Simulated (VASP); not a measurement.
All values below come from PBEsol GGA, VASP's PBE PAW potentials (set 64) (plane waves; VASP).

The input files of a VASP run:

**POSCAR**
```
SnS
1
    0.0000000000     2.7521940742     2.7521940742
    2.7521940742     0.0000000000     2.7521940742
    2.7521940742     2.7521940742     0.0000000000
Sn S
1 1
Direct
  0.0000000000   0.0000000000   0.0000000000
  0.5000000000   0.5000000000   0.5000000000
```

### INCAR
```
EDIFF=1E-6   # SCF stop (eV)
SYSTEM=SnS
ISMEAR=0   # Gaussian
IBRION=2
PSTRESS=200
LWAVE=F
LCHARG=F
EDIFFG=-0.02   # ionic stop
SIGMA=0.05
ISIF=3   # ions, shape and volume
PREC=Accurate
ALGO=Normal
NSW=40   # most ionic steps
LMAXMIX=4
NELM=100   # most electronic steps
LREAL=F   # projection in real space or not
LASPH=T   # aspherical one-centre terms
ENCUT=500   # plane-wave cut-off (eV)
GGA=PS   # PBEsol
```

File KPOINTS:
```
Automatic mesh
0
Gamma
8 8 8
0 0 0
```

POTCAR, in this order: Sn_d S (PBE.64 set). Program: vasp_std.

**Question.** What will the output report for the number of irreducible k-points (NKPTS), largest plane-wave count, number of space-group operations, FFT grid (NGX, NGY, NGZ)?

**Answer.** 
| Item | Result |
|---|---|
| number of irreducible k-points (NKPTS) | 29 |
| largest plane-wave count | 1067 |
| number of space-group operations | 48 |
| FFT grid (NGX, NGY, NGZ) | 28 × 28 × 28 |

The structure was generated: SnS was put into the rock salt type (Fm-3m), which need not be its known phase. This run relaxes it under an external pressure of 20 GPa. Symmetry was kept, so distortions that lower it aren't found.
